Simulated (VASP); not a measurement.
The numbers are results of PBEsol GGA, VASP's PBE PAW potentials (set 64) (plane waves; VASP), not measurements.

A VASP calculation is set up with these files.

KPOINTS:
```
Automatic
0
Gamma
 6 6 6
```

**INCAR**
```
SYSTEM = TlI
PREC = Accurate
ENCUT = 400
EDIFF = 1E-6
NELM = 100
ALGO = Normal
LREAL = .FALSE.
LASPH = .TRUE.
ISMEAR = 0
SIGMA = 0.05
GGA = PS
LMAXMIX = 4
LWAVE = .FALSE.
LCHARG = .FALSE.
IBRION = 2
ISIF = 3
NSW = 60
EDIFFG = -0.01
```

File POSCAR:
```
TlI
1
    4.1397579696     0.0000000000     0.0000000000
    0.0000000000     4.1397579696     0.0000000000
   -0.0000000000    -0.0000000000     4.1397579696
Tl I
1 1
Direct
  0.0000000000   0.0000000000   0.0000000000
  0.5000000000   0.5000000000   0.5000000000
```

POTCAR, in this order: Tl_d I (PBE.64 set). Program: vasp_std.

What VASP printed:

File OSZICAR:
```
       N       E                     dE             d eps       ncg     rms          rms(c)
DAV:   1     0.779104902784E+02    0.77910E+02   -0.83481E+03   592   0.983E+02
DAV:   2    -0.314031247873E+01   -0.81051E+02   -0.79149E+02   698   0.210E+02
DAV:   3    -0.561340309860E+01   -0.24731E+01   -0.24703E+01   644   0.338E+01
DAV:   4    -0.564350992795E+01   -0.30107E-01   -0.30106E-01   738   0.414E+00
DAV:   5    -0.564386968701E+01   -0.35976E-03   -0.35976E-03   650   0.330E-01    0.289E+00
DAV:   6    -0.553396142657E+01    0.10991E+00   -0.18154E-01   580   0.259E+00    0.186E+00
DAV:   7    -0.551929067489E+01    0.14671E-01   -0.97553E-02   614   0.166E+00    0.825E-01
DAV:   8    -0.551950569775E+01   -0.21502E-03   -0.12106E-02   566   0.854E-01    0.162E-01
DAV:   9    -0.551931159639E+01    0.19410E-03   -0.94600E-04   622   0.252E-01    0.427E-02
DAV:  10    -0.551934801649E+01   -0.36420E-04   -0.11448E-04   608   0.641E-02    0.245E-02
DAV:  11    -0.551935481825E+01   -0.68018E-05   -0.13904E-05   572   0.314E-02    0.729E-03
DAV:  12    -0.551935426609E+01    0.55216E-06   -0.25263E-06   484   0.106E-02
   1 F= -.55193543E+01 E0= -.55193543E+01  d E =-.551935E+01
       N       E                     dE             d eps       ncg     rms          rms(c)
DAV:   1    -0.552026769975E+01   -0.91288E-03   -0.16748E-02   560   0.106E+00    0.169E-01
DAV:   2    -0.551951962955E+01    0.74807E-03   -0.14855E-03   560   0.317E-01    0.555E-02
DAV:   3    -0.551939805167E+01    0.12158E-03   -0.44689E-04   560   0.170E-01    0.423E-02
DAV:   4    -0.551939729671E+01    0.75495E-06   -0.89291E-06   572   0.230E-02
   2 F= -.55193973E+01 E0= -.55193973E+01  d E =-.430306E-04
       N       E                     dE             d eps       ncg     rms          rms(c)
DAV:   1    -0.552703576185E+01   -0.76377E-02   -0.14941E-01   560   0.318E+00    0.504E-01
DAV:   2    -0.552032815192E+01    0.67076E-02   -0.13413E-02   560   0.954E-01    0.166E-01
DAV:   3    -0.551923788882E+01    0.10903E-02   -0.39999E-03   560   0.509E-01    0.126E-01
DAV:   4    -0.551922126019E+01    0.16629E-04   -0.80763E-05   572   0.691E-02    0.399E-02
DAV:   5    -0.551921869015E+01    0.25700E-05   -0.35255E-05   626   0.503E-02    0.168E-02
DAV:   6    -0.551921852317E+01    0.16698E-06   -0.15358E-06   346   0.101E-02
   3 F= -.55192185E+01 E0= -.55192185E+01  d E =0.135743E-03
       N       E                     dE             d eps       ncg     rms          rms(c)
DAV:   1    -0.552301439180E+01   -0.37957E-02   -0.69655E-02   560   0.218E+00    0.347E-01
DAV:   2    -0.551992077057E+01    0.30936E-02   -0.61146E-03   560   0.647E-01    0.114E-01
DAV:   3    -0.551940737046E+01    0.51340E-03   -0.18610E-03   560   0.348E-01    0.877E-02
DAV:   4    -0.551939343936E+01    0.13931E-04   -0.37318E-05   572   0.470E-02    0.263E-02
DAV:   5    -0.551939060586E+01    0.28335E-05   -0.17950E-05   578   0.358E-02    0.107E-02
DAV:   6    -0.551939042145E+01    0.18440E-06   -0.75949E-07   280   0.715E-03
   4 F= -.55193904E+01 E0= -.55193904E+01  d E =-.361554E-04
```

### OUTCAR
```
------------------------ aborting loop because EDIFF is reached ----------------------------------------
  FORCE on cell =-STRESS in cart. coord.  units (eV):
  Direction    XX          YY          ZZ          XY          YZ          ZX
  --------------------------------------------------------------------------------------
  Total        0.0116344      0.0116344      0.0116344     -0.0000000     -0.0000000      0.0000000
  in kB        0.2638786      0.2638786      0.2638786     -0.0000000     -0.0000000      0.0000000
  external PRESSURE =       0.2638786 kB  Pullay stress =       0.0000000 kB
  volume of cell :       70.64
      direct lattice vectors                 reciprocal lattice vectors
     4.133802387  0.000000000 -0.000000000     0.241908032  0.000000000  0.000000000
     0.000000000  4.133802387  0.000000000     0.000000000  0.241908032  0.000000000
    -0.000000000  0.000000000  4.133802387     0.000000000  0.000000000  0.241908032
 POSITION                                       TOTAL-FORCE (eV/Angst)
 -----------------------------------------------------------------------------------
      0.00000      0.00000      0.00000         0.000000      0.000000      0.000000
      2.06690      2.06690      2.06690        -0.000000      0.000000      0.000000
 -----------------------------------------------------------------------------------
    total drift:                               -0.000000      0.000000      0.000000
  FREE ENERGIE OF THE ION-ELECTRON SYSTEM (eV)
  ---------------------------------------------------
  free  energy   TOTEN  =        -5.5193904215 eV

  energy  without entropy=       -5.5193904215  energy(sigma->0) =       -5.51939042

 reached required accuracy - stopping structural energy minimisation
```
(Selected blocks of OUTCAR.)

**CONTCAR**
```
TlI
   1.00000000000000
     4.1338023871854181    0.0000000000000000   -0.0000000000000000
     0.0000000000000000    4.1338023871854181    0.0000000000000000
    -0.0000000000000000    0.0000000000000000    4.1338023871854181
  Tl              I
     1     1
Direct
     0.0000000000000000    0.0000000000000000    0.0000000000000000
     0.5000000000000000    0.5000000000000000    0.5000000000000000
```

The structure comes from a computed database's TlI entry (Pm-3m); how it stands against other phases isn't given here. This run relaxes it. Symmetry was kept, so distortions that lower it aren't found. The start is the result of an earlier pass.
